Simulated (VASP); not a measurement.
# YTi: structure and properties in VASP

What structure does YTi take at this level, and what are its properties? The steps: relaxing cell and atoms (PW91 + D4), second relaxation, density, ELF and potential (PW91 + D4), bands along the symmetry lines (PW91 + D4), density of states (PW91 + D4), core levels (PW91 + D4), bands along the symmetry lines (PW91 + D4 + SOC), vibrations at Γ (PW91 + D4) and band structure (PW91 + D4) with a changed input. The cell is generated by rule, not measured, and may not be a known phase. Left out of this account: at least 1 further run (elastic: elastic constants of a metal on too coarse a mesh).

Calculated with VASP 6.6.1; PW91 with D4; plane waves and PAW (Y_sv, Ti_sv), in the first sound run; inputs show where later runs differ.

Report form: the programs' logs are mostly left out.

**1. The structure**

Before any relaxation, the start is as follows. The structure is cubic, space group Pm-3m (No. 221). The conventional cell has a = 3.567 Å, b = 3.567 Å, c = 3.567 Å, α = 90.00°, β = 90.00°, γ = 90.00°. Y has 8 Ti at 3.09 Å nearest. Nearest to Ti lie 8 Y at 3.09 Å. Farther neighbours are not listed.

**2. Relaxing cell and atoms (PW91 + D4)**

Properties are meant for the cell that this level of theory prefers, so cell and atoms are relaxed first (ISIF = 3) until forces and stress are small; EDIFFG sets the threshold. PW91 is the forerunner of PBE and gives much the same. A dispersion term adds the long-range attraction that semilocal functionals lack. D4 lets the coefficients depend on atomic charges too.

File INCAR:

```
SYSTEM = YTi
PREC = Accurate
ENCUT = 400
EDIFF = 1E-06
NELM = 100
ISMEAR = 1
SIGMA = 0.2
LREAL = .FALSE.
ALGO = Normal
GGA = 91
IVDW = 13
VDW_S6 = 1
VDW_S8 = 0.77283111
VDW_A1 = 0.39581542
VDW_A2 = 4.93405761
LORBIT = 11
LWAVE = .FALSE.
LCHARG = .FALSE.
IBRION = 2
NSW = 60
ISIF = 3
EDIFFG = -0.01
```

File POSCAR:

```
YTi
1.0
    3.5666608800      0.0000000000      0.0000000000
    0.0000000000      3.5666608800      0.0000000000
    0.0000000000      0.0000000000      3.5666608800
Y Ti
1 1
Direct
    0.5000000000      0.5000000000      0.5000000000
    0.0000000000      0.0000000000      0.0000000000
```

File KPOINTS:

```
Automatic mesh
0
Gamma
6 6 6
0 0 0
```

Potentials, in the order of the species: Y_sv and Ti_sv (PBE family, release 64).

Run with:

```
mpirun -np 1 vasp_std
```

It took 12 s on 1 MPI rank of Intel Xeon 6975P-C (Granite Rapids), shared host; peak memory 0.15 GiB.

This run has no spin polarisation. Its electron count is odd, so without a moment it is a metal by construction. The k-mesh is coarse for a metal. The PAW data sets were made with PBE, which is usual practice but a small mismatch for other functionals. Dispersion corrections of this kind ignore metallic screening and tend to overbind metals. The run keeps the 48 symmetry operations of its start, so it cannot find a distortion of lower symmetry.

The steps of the relaxation:

| step | energy less that of the first step (eV) | largest force (eV/Å) | pressure (GPa) | volume (Å³) |
| --- | --- | --- | --- | --- |
| 1 | 0.0000 | 0.0000 | 1.37 | 45.37 |
| 2 | -0.0043 | 0.0000 | -0.28 | 46.66 |
| 3 | -0.0045 | 0.0000 | -0.01 | 46.43 |

| conventional cell, symmetrised | before | after | change |
| --- | --- | --- | --- |
| a (Å) | 3.567 | 3.594 | +0.8 % |
| b (Å) | 3.567 | 3.594 | +0.8 % |
| c (Å) | 3.567 | 3.594 | +0.8 % |
| volume (Å³/atom) | 22.69 | 23.22 | +2.3 % |

Final coordinates:

```xyz
2
Lattice="3.5943 0.0000 0.0000 0.0000 3.5943 0.0000 0.0000 0.0000 3.5943" Properties=species:S:1:pos:R:3 pbc="T T T"
Y     1.7971    1.7971    1.7971
Ti    0.0000    0.0000    0.0000
```

This step gave:

| Property | Result |
| --- | --- |
| electrons | 23 |
| bands | 15 |
| irreducible k-points | 20 |
| symmetry operations | 48 |
| free energy (TOTEN) | -13.79 eV |
| energy at zero smearing | -13.79 eV |
| Fermi energy | 5.211 eV |
| pressure | -0.009849 GPa |
| metallic, judged on the points sampled | yes |
| SCF cycles over all ionic steps | 33 |

It ends with forces that vanish by symmetry and a pressure of -0.01 GPa.

**3. Second relaxation**

The basis stayed that of the start cell while the cell moved. A rerun from the cell reached resets it; the error of the finite cutoff stays. The mesh changes with the cell too.

INCAR is that of step 2.

File POSCAR:

```
YTi
1.0
    3.5942901589      0.0000000000      0.0000000000
    0.0000000000      3.5942901589      0.0000000000
    0.0000000000      0.0000000000      3.5942901589
Y Ti
1 1
Direct
    0.5000000000      0.5000000000      0.5000000000
    0.0000000000      0.0000000000      0.0000000000
```

File KPOINTS:

```
Automatic mesh
0
Gamma
5 5 5
0 0 0
```

Run with:

```
mpirun -np 1 vasp_std
```

Elapsed: 7.4 s, on 1 MPI rank; peak memory 0.14 GiB.

The steps of the relaxation:

| step | energy less that of the first step (eV) | largest force (eV/Å) | pressure (GPa) | volume (Å³) |
| --- | --- | --- | --- | --- |
| 1 | 0.0000 | 0.0000 | -0.42 | 46.43 |
| 2 | -0.0004 | 0.0000 | 0.14 | 46.03 |
| 3 | -0.0004 | 0.0000 | 0.00 | 46.13 |

| conventional cell, symmetrised | before | after | change |
| --- | --- | --- | --- |
| a (Å) | 3.594 | 3.586 | -0.2 % |
| b (Å) | 3.594 | 3.586 | -0.2 % |
| c (Å) | 3.594 | 3.586 | -0.2 % |
| volume (Å³/atom) | 23.22 | 23.06 | -0.7 % |

Final coordinates:

```
Y Ti
1.0
     3.58635    0.00000    0.00000
     0.00000    3.58635    0.00000
     0.00000    0.00000    3.58635
Y Ti
1 1
Direct
  0.50000 0.50000 0.50000
  0.00000 0.00000 0.00000
```

This step gave:

* irreducible k-points: 10
* free energy (TOTEN): -13.85 eV
* energy at zero smearing: -13.85 eV
* Fermi energy: 5.304 eV
* pressure: 0.004754 GPa

It ends with forces that vanish by symmetry and a pressure of 0.00 GPa.

**4. Density, ELF and potential (PW91 + D4)**

A single point on the relaxed cell gives a clean self-consistent state, with density, ELF and potential written out.

INCAR, as its differences from that of step 3:

```diff
@@ -17,6 +17,5 @@
 LWAVE = .FALSE.
-LCHARG = .FALSE.
-IBRION = 2
-NSW = 60
-ISIF = 3
-EDIFFG = -0.01
+LCHARG = .TRUE.
+ISIF = 2
+LELF = .TRUE.
+LVHAR = .TRUE.
```

File POSCAR:

```
YTi
1.0
    3.5863537839      0.0000000000      0.0000000000
    0.0000000000      3.5863537839      0.0000000000
    0.0000000000      0.0000000000      3.5863537839
Y Ti
1 1
Direct
    0.5000000000      0.5000000000      0.5000000000
    0.0000000000      0.0000000000      0.0000000000
```

File KPOINTS:

```
Automatic mesh
0
Gamma
6 6 6
0 0 0
```

Run with:

```
mpirun -np 1 vasp_std
```

Run time: 5.2 s. Hardware: 1 MPI rank; peak memory 0.14 GiB.

This step gave:

```
SCF cycles              : 15
irreducible k-points    : 20
free energy (TOTEN)     : -13.80 eV
energy at zero smearing : -13.79 eV
Fermi energy            : 5.259 eV
pressure                : 0.3894 GPa
```

Valence electrons inside each PAW sphere by angular momentum. Sphere charges, by row:

| atom | s (e) | p (e) | d (e) | f (e) | tot (e) |
| --- | --- | --- | --- | --- | --- |
| Y1 | 2.295 | 6.263 | 1.185 | 0.022 | 9.765 |
| Ti2 | 2.232 | 6.07 | 1.88 | 0 | 10.18 |

ELF in the ac plane at fractional y = 0.000, with atoms of Ti within 0.2 Å of it. It is the smooth field of the valence electrons, not physical close to the nuclei.

Ten even steps from '_' (0.13) to '@' (0.97), each cell a mean:
```
@@%%++..__::++**++..__::++%%
**++::____::++**++::____::++
::..____..--++++==::______..
______..::----------::______
::::------::::::::--------::
******++--::......::==++****
******++--::......::==++****
--======--::::..::::--======
______..::----------::..____
....____..--==++==--______..
++--..____::++**++::____::==
@@##==..__::++**++..__::++%%
@@@@**::__::++**==..__--**@@
```
Columns run along a (3.6 Å), rows up along c (3.6 Å). Atoms in or near the plane, at fractional coordinates: Ti at (0.00, 0.00).

Valence density in the ac plane at fractional y = 0.000, with atoms of Ti within 0.2 Å of it. It is the smooth field of the valence electrons, not physical close to the nuclei.

Ten steps, logarithmic in the rise over the least value, from '0' (0 e/Å³) to '9' (14 e/Å³), each cell a mean:
```
98741000002578
77521000001357
44210000000134
11100000000011
00000000000000
00000000000000
00000000000000
00000000000000
11000000000011
33210000000123
76421000001356
98631000002478
99741000012579
```
Columns run along a (3.6 Å), rows up along c (3.6 Å). Atoms in or near the plane, at fractional coordinates: Ti at (0.00, 0.00).

Electrostatic potential energy in the ac plane at fractional y = 0.000, with atoms of Ti within 0.2 Å of it. With pseudopotentials it is smooth inside the atoms' cores, unlike the true potential.

Ten even steps from '_' (-60 eV) to '@' (3 eV), each cell a mean:
```
____::++%%@@@@@@@@@@%%==..__
..::==##@@@@@@@@@@@@%%**--..
++++##%%@@@@@@@@@@@@@@%%**++
%%%%@@@@@@@@@@@@@@@@@@@@@@%%
@@@@@@@@@@@@@@@@@@@@@@@@@@@@
@@@@@@@@@@@@@@@@@@@@@@@@@@@@
@@@@@@@@@@@@@@@@@@@@@@@@@@@@
@@@@@@@@@@@@@@@@@@@@@@@@@@@@
%%@@@@@@@@@@@@@@@@@@@@@@@@@@
****%%@@@@@@@@@@@@@@@@%%##**
::--++##@@@@@@@@@@@@%%##==::
____::**%%@@@@@@@@@@%%++::__
____..++%%@@@@@@@@@@##==..__
```
Columns run along a (3.6 Å; values clipped at the 3rd and 97th percentile), rows up along c (3.6 Å). Atoms in or near the plane, at fractional coordinates: Ti at (0.00, 0.00).

In this run the pressure is 0.39 GPa, with stress components up to 0.39 GPa and forces up to 0.000 eV/Å, which can come from another mesh, basis or smearing than the relaxation's or from a relaxation that stopped early.

**5. Bands along the symmetry lines (PW91 + D4)**

The mesh alone shows little of the dispersion and can miss band extrema, so KPOINTS_OPT adds a path through the symmetry points after the self-consistent cycle.

INCAR, as its differences from that of step 4:

```diff
@@ -17,5 +17,2 @@
 LWAVE = .FALSE.
-LCHARG = .TRUE.
-ISIF = 2
-LELF = .TRUE.
-LVHAR = .TRUE.
+LCHARG = .FALSE.
```

POSCAR is that of step 4.

KPOINTS is that of step 4.

File KPOINTS_OPT:

```
Line mode
16
Line-mode
Reciprocal
  0.00000000   0.00000000   0.00000000 GAMMA
  0.00000000   0.50000000   0.00000000 X

  0.00000000   0.50000000   0.00000000 X
  0.50000000   0.50000000   0.00000000 M

  0.50000000   0.50000000   0.00000000 M
  0.00000000   0.00000000   0.00000000 GAMMA

  0.00000000   0.00000000   0.00000000 GAMMA
  0.50000000   0.50000000   0.50000000 R

  0.50000000   0.50000000   0.50000000 R
  0.00000000   0.50000000   0.00000000 X

  0.50000000   0.50000000   0.00000000 M
  0.50000000   0.50000000   0.50000000 R
```

Run with:

```
mpirun -np 1 vasp_std
```

Wall time 13 s (1 MPI rank); peak memory 0.15 GiB.

The electronic bands at the labelled points (eV, zero at the Fermi level; # counts the bands kept in this run):

| point | #1 | #2 | #3 | #4 | #5 |
| --- | --- | --- | --- | --- | --- |
| Γ | -5.23 | -1.84 | -1.84 | 0.97 | 0.97 |
| 0.47 of the way | -4.39 | -1.44 | -1.38 | 0.89 | 0.89 |
| X | -2.36 | -1.98 | -0.23 | 0.74 | 0.88 |
| 0.47 of the way | -2.10 | -1.98 | -0.10 | 0.33 | 0.36 |
| M | -2.53 | -1.90 | -0.21 | -0.21 | 1.34 |
| 0.47 of the way | -3.32 | -1.34 | -0.59 | 0.29 | 0.45 |
| Γ | -5.23 | -1.84 | -1.84 | 0.97 | 0.97 |
| 0.47 of the way | -2.99 | -0.73 | -0.73 | 0.04 | 0.16 |
| R | -0.65 | -0.65 | -0.65 | -0.08 | -0.08 |
| 0.47 of the way | -1.64 | -1.10 | -0.62 | -0.12 | 0.01 |
| X | -2.36 | -1.98 | -0.23 | 0.74 | 0.88 |
| jump to M | -2.53 | -1.90 | -0.21 | -0.21 | 1.34 |
| 0.53 of the way | -1.68 | -0.91 | -0.45 | -0.45 | 0.43 |
| R | -0.65 | -0.65 | -0.65 | -0.08 | -0.08 |

Of the projections kept (Y, Ti), the largest for each band there, as a share of the weight inside these atoms' spheres; weight between the spheres isn't counted:

| point | #1 | #2 | #3 | #4 | #5 |
| --- | --- | --- | --- | --- | --- |
| Γ | Y 0.59 | Ti 0.56 | Ti 0.56 | Ti 0.84 | Ti 0.84 |
| X | Y 0.80 | Y 0.51 | Ti 0.97 | Y 1.00 | Ti 0.92 |
| M | Y 0.53 | Ti 0.55 | Ti 0.70 | Ti 0.70 | Y 0.77 |
| Γ | Y 0.59 | Ti 0.56 | Ti 0.56 | Ti 0.84 | Ti 0.84 |
| R | Y 0.82 | Y 0.82 | Y 0.82 | Ti 0.76 | Ti 0.76 |
| X | Y 0.80 | Y 0.51 | Ti 0.97 | Y 1.00 | Ti 0.92 |

At these settings, which differ from those of the relaxation, the cell is under a pressure of 0.4 GPa.

**6. Density of states (PW91 + D4)**

Here the states are counted by energy and projected on the atoms. The mesh is finer than in the run before.

INCAR, as its differences from that of step 5:

```diff
@@ -5,3 +5,3 @@
 NELM = 100
-ISMEAR = 1
+ISMEAR = -5
 SIGMA = 0.2
@@ -18 +18,2 @@
 LCHARG = .FALSE.
+NEDOS = 2001
```

POSCAR is that of step 5.

File KPOINTS:

```
Automatic mesh
0
Gamma
8 8 8
0 0 0
```

Run with:

```
mpirun -np 1 vasp_std
```

It took 8.8 s on 1 MPI rank; peak memory 0.16 GiB.

With tetrahedra the forces and stress of a metal are not exact derivatives of the energy.

This step gave:

| Property | Result |
| --- | --- |
| irreducible k-points | 35 |
| free energy (TOTEN) | -13.82 eV |
| Fermi energy | 5.315 eV |
| pressure | 0.1795 GPa |
| DOS at the Fermi level, one point of the energy grid | 4.661 states/eV/cell |

The density of states has structure finer than the step of the table below, so its rows give means over 0.5 eV, whole bins alone (the curve runs from -12.0 to 1.34 eV). Peaks (eV: height): total -1.39: 3.92, -0.64: 5.45, -0.34: 4.45, 0.32: 7.47; Ti d -1.36: 1.09, -0.64: 1.66, 0.32: 3.57, 1.14: 1.30; Y d -1.36: 0.731, -0.64: 1.40, -0.34: 0.882, 0.32: 0.995; Y p -1.43: 0.242, -0.34: 0.231, 0.02: 0.638, 0.32: 0.766.

States under -12.0 eV and over 1.3 eV are left out. The density of states by energy, zero at the Fermi level; means over each step; values in states/eV/cell:

| energy (eV) | total | Ti d | Y d | Y p |
| --- | --- | --- | --- | --- |
| -5.5 | 5.4e-5 | 0 | 0 | 0 |
| -5.0 | 0.0744 | 2.1e-5 | 5.4e-5 | 0.00167 |
| -4.5 | 0.180 | 5.6e-4 | 9.8e-4 | 0.00780 |
| -4.0 | 0.277 | 0.00233 | 0.00392 | 0.0177 |
| -3.5 | 0.385 | 0.00711 | 0.0111 | 0.0312 |
| -3.0 | 0.580 | 0.0208 | 0.0339 | 0.0506 |
| -2.5 | 1.29 | 0.104 | 0.183 | 0.0957 |
| -2.0 | 1.39 | 0.193 | 0.238 | 0.102 |
| -1.5 | 2.94 | 0.767 | 0.544 | 0.168 |
| -1.0 | 1.72 | 0.549 | 0.320 | 0.0901 |
| -0.5 | 3.55 | 1.30 | 0.752 | 0.140 |
| 0.0 | 4.60 | 2.26 | 0.714 | 0.400 |
| 0.5 | 5.54 | 2.89 | 0.693 | 0.494 |
| 1.0 | 1.66 | 1.07 | 0.153 | 0.0933 |

The finer mesh and the other smearing move the Fermi level by +0.06 eV from the 6×6×6 run, one measure of the sampling error in the zero of the bands above. Of the states within 0.3 eV of the Fermi level, the largest shares in the PAW spheres are Ti d 49 %, Y d 16 % and Y p 8 %. The rest lies in smaller channels or between the spheres.

**7. Core levels (PW91 + D4)**

ICORELEVEL = 1 prints the core eigenvalues in the potential of the ground state.

INCAR, as its differences from that of step 6:

```diff
@@ -5,3 +5,3 @@
 NELM = 100
-ISMEAR = -5
+ISMEAR = 1
 SIGMA = 0.2
@@ -18,2 +18,2 @@
 LCHARG = .FALSE.
-NEDOS = 2001
+ICORELEVEL = 1
```

POSCAR is that of step 6.

File KPOINTS:

```
Automatic mesh
0
Gamma
6 6 6
0 0 0
```

Run with:

```
mpirun -np 1 vasp_std
```

Wall time 6 s (1 MPI rank); peak memory 0.14 GiB.

These are scalar-relativistic Kohn-Sham levels of the ground state, with no core hole, so they are not binding energies.

Numbers from this step:

```
irreducible k-points : 20
free energy (TOTEN)  : -13.80 eV
Fermi energy         : 5.259 eV
pressure             : 0.3894 GPa
```

Kohn-Sham core levels, initial state. Core levels, by row:

| atom | shell | level below the Fermi level (eV) |
| --- | --- | --- |
| Y1 | 1s | 16858 |
| Y1 | 2s | 2305 |
| Y1 | 2p | 2051 |
| Y1 | 3s | 362.5 |
| Y1 | 3p | 280.3 |
| Y1 | 3d | 144.8 |
| Ti2 | 1s | 4863 |
| Ti2 | 2s | 531.3 |
| Ti2 | 2p | 438.6 |

At these settings, which differ from those of the relaxation, the cell is under a pressure of 0.4 GPa.

**8. Bands along the symmetry lines (PW91 + D4 + SOC)**

This step: PW91 with D4, spin-orbit coupling; plane waves and PAW (Y_sv, Ti_sv); invented cell (VASP 6.6.1).

Levels along the symmetry lines show where the bands peak and cross; KPOINTS_OPT computes them in the converged potential. Spin-orbit coupling needs spinors and the noncollinear program, where each band holds one electron.

INCAR, as its differences from that of step 7:

```diff
@@ -15,2 +15,9 @@
 VDW_A2 = 4.93405761
+LNONCOLLINEAR = .TRUE.
+MAGMOM = 0 0 0 0 0 0
+NBANDS = 34
+GGA_COMPAT = .FALSE.
+LASPH = .TRUE.
+LSORBIT = .TRUE.
+LMAXMIX = 4
 LORBIT = 11
@@ -18,2 +25 @@
 LCHARG = .FALSE.
-ICORELEVEL = 1
```

POSCAR is that of step 7.

File KPOINTS:

```
Automatic mesh
0
Gamma
5 5 5
0 0 0
```

KPOINTS_OPT is that of step 5.

Run with:

```
mpirun -np 1 vasp_ncl
```

It took 88 s on 1 MPI rank; peak memory 0.22 GiB.

LASPH is on here and off in scalar runs of this session, so a comparison with those holds both changes.

Numbers from this step:

- SCF cycles: 16
- bands: 34
- irreducible k-points: 10
- free energy (TOTEN): -13.90 eV
- energy at zero smearing: -13.91 eV
- Fermi energy: 5.306 eV
- pressure: -0.05311 GPa

On-site spin-orbit energy by atom:

| atom | on-site spin-orbit energy (eV) |
| --- | --- |
| Y1 | -0.101 |
| Ti2 | -0.011 |

The electronic bands at the labelled points (eV, zero at the Fermi level; # counts the bands kept in this run):

| point | #5 | #6 | #7 | #8 | #9 | #10 | #11 | #12 |
| --- | --- | --- | --- | --- | --- | --- | --- | --- |
| Γ | -1.88 | -1.88 | 0.93 | 0.93 | 0.93 | 0.93 | 0.96 | 0.96 |
| 0.47 of the way | -1.42 | -1.42 | 0.85 | 0.85 | 0.87 | 0.87 | 1.14 | 1.14 |
| X | -0.27 | -0.27 | 0.70 | 0.70 | 0.83 | 0.83 | 0.87 | 0.87 |
| 0.47 of the way | -0.14 | -0.14 | 0.30 | 0.30 | 0.32 | 0.32 | 0.37 | 0.37 |
| M | -0.25 | -0.25 | -0.25 | -0.25 | 1.24 | 1.24 | 1.36 | 1.36 |
| 0.47 of the way | -0.63 | -0.63 | 0.25 | 0.25 | 0.42 | 0.42 | 0.89 | 0.89 |
| Γ | -1.88 | -1.88 | 0.93 | 0.93 | 0.93 | 0.93 | 0.96 | 0.96 |
| 0.47 of the way | -0.76 | -0.76 | 0.01 | 0.01 | 0.12 | 0.12 | 0.13 | 0.13 |
| R | -0.69 | -0.69 | -0.18 | -0.18 | -0.08 | -0.08 | -0.08 | -0.08 |
| 0.47 of the way | -0.66 | -0.66 | -0.15 | -0.15 | -0.03 | -0.03 | 0.17 | 0.17 |
| X | -0.27 | -0.27 | 0.70 | 0.70 | 0.83 | 0.83 | 0.87 | 0.87 |
| jump to M | -0.25 | -0.25 | -0.25 | -0.25 | 1.24 | 1.24 | 1.36 | 1.36 |
| 0.53 of the way | -0.49 | -0.49 | -0.49 | -0.49 | 0.36 | 0.36 | 0.43 | 0.43 |
| R | -0.69 | -0.69 | -0.18 | -0.18 | -0.08 | -0.08 | -0.08 | -0.08 |

Of the projections kept (Y, Ti), the largest for each band there, as a share of the weight inside these atoms' spheres; weight between the spheres isn't counted:

| point | #5 | #6 | #7 | #8 | #9 | #10 | #11 | #12 |
| --- | --- | --- | --- | --- | --- | --- | --- | --- |
| Γ | Ti 0.55 | Ti 0.55 | Ti 0.84 | Ti 0.84 | Ti 0.84 | Ti 0.84 | Ti 0.84 | Ti 0.84 |
| X | Ti 0.97 | Ti 0.97 | Y 1.00 | Y 1.00 | Ti 0.91 | Ti 0.91 | Ti 0.92 | Ti 0.92 |
| M | Ti 0.70 | Ti 0.70 | Ti 0.69 | Ti 0.69 | Y 0.78 | Y 0.78 | Y 0.76 | Y 0.76 |
| Γ | Ti 0.55 | Ti 0.55 | Ti 0.84 | Ti 0.84 | Ti 0.84 | Ti 0.84 | Ti 0.84 | Ti 0.84 |
| R | Y 0.82 | Y 0.82 | Ti 0.73 | Ti 0.73 | Ti 0.77 | Ti 0.77 | Ti 0.77 | Ti 0.77 |
| X | Ti 0.97 | Ti 0.97 | Y 1.00 | Y 1.00 | Ti 0.91 | Ti 0.91 | Ti 0.92 | Ti 0.92 |

There is no gap at this level.

(Part 1 of 2 ends here.)

[Lines on the potential files, build, host, timing and source positions are cut from VASP's logs without a mark.]

[Logs are printed without paths, hosts, clocks, repeated set-up lines and the standing remarks that a program may print on its own settings, such as how far it seeks lower states.]

[Hosts, paths, dates, database ids (printed as entryN), source tags and the programs' standing remarks are cut or masked in the printed files.]

[A measured line is paired with the nearest computed mode of its activity, which favours agreement.]

[In band tables of VASP the shares of atoms and orbitals are scaled to a sum of 1 inside the atoms' spheres.]
